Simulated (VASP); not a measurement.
Calculation: PBE GGA, VASP's PBE PAW potentials (set 64) (plane waves; VASP 6.6.1).

VASP input:

**INCAR**
```
SYSTEM  =  ZnSiP2
PREC  =  Accurate; ENCUT  =  300; LREAL  =  .False.
LASPH  =  .True.
EDIFF  =  1E-6; NELM  =  100; ALGO  =  Normal
LMAXMIX  =  4
ISMEAR  =  1; SIGMA  =  0.3
GGA  =  PE
ISIF  =  2
LWAVE  =  .False.; LCHARG  =  .False.
```

KPOINTS:
```
Regular mesh
0
gamma
7 7 7
0 0 0
```

File POSCAR:
```
ZnSiP2
10.5537960
 -0.2586206897   0.2586206897   0.5000000000
  0.2586206897  -0.2586206897   0.5000000000
  0.2586206897   0.2586206897  -0.5000000000
Zn Si P
2 2 4
direct
  0.0000000000   0.0000000000   0.0000000000
  0.7500000000   0.2500000000   0.5000000000
  0.5000000000   0.5000000000   0.0000000000
  0.2500000000   0.7500000000   0.5000000000
  0.8750000000   0.8560000000   0.4810000000
  0.1440000000   0.6250000000   0.0190000000
  0.3750000000   0.3940000000   0.5190000000
  0.6060000000   0.1250000000   0.9810000000
```

POTCAR, in this order: Zn Si P (PBE.64 set). Program: vasp_std.

At this cut-off the stress carries a Pulay error, which pulls relaxed volumes low.

### Question
Predict the energy per atom (σ→0), pressure, largest force.

### Answer

```json
{
  "energy per atom (σ→0)": "-448.4 kJ/mol of atoms",
  "pressure": "-1.44 GPa",
  "largest_force": "0.056 eV/Å"
}
```

**OSZICAR**
```
...
DAV:   9    -0.371709207752E+02    0.19772E-02   -0.29957E-02  3450   0.208E+00    0.205E-01
DAV:  10    -0.371707935884E+02    0.12719E-03   -0.28302E-03  3543   0.830E-01    0.137E-01
DAV:  11    -0.371710688582E+02   -0.27527E-03   -0.89834E-04  2949   0.162E-01    0.581E-02
DAV:  12    -0.371710985026E+02   -0.29644E-04   -0.35660E-05  2987   0.412E-02    0.269E-02
DAV:  13    -0.371711128142E+02   -0.14312E-04   -0.50242E-05  3699   0.739E-02    0.814E-03
DAV:  14    -0.371711123069E+02    0.50731E-06   -0.12079E-05  3310   0.493E-02    0.469E-03
DAV:  15    -0.371711129002E+02   -0.59331E-06   -0.21562E-06  2150   0.915E-03
   1 F= -.37171113E+02 E0= -.37177336E+02  d E =0.186681E-01
```

The structure is a typed ZnSiP2 crystal. The cell was not relaxed at this level. ZnSiP2 is a semiconductor, but this wide Methfessel–Paxton smearing, meant for metals, puts the Fermi level among the top valence states and leaves some of them partly filled, so a gap read from the occupations would wrongly come out as zero. The run is one of a series of settings (ISMEAR = 1, SIGMA = 0.3 against the base run), some of them coarse on purpose.
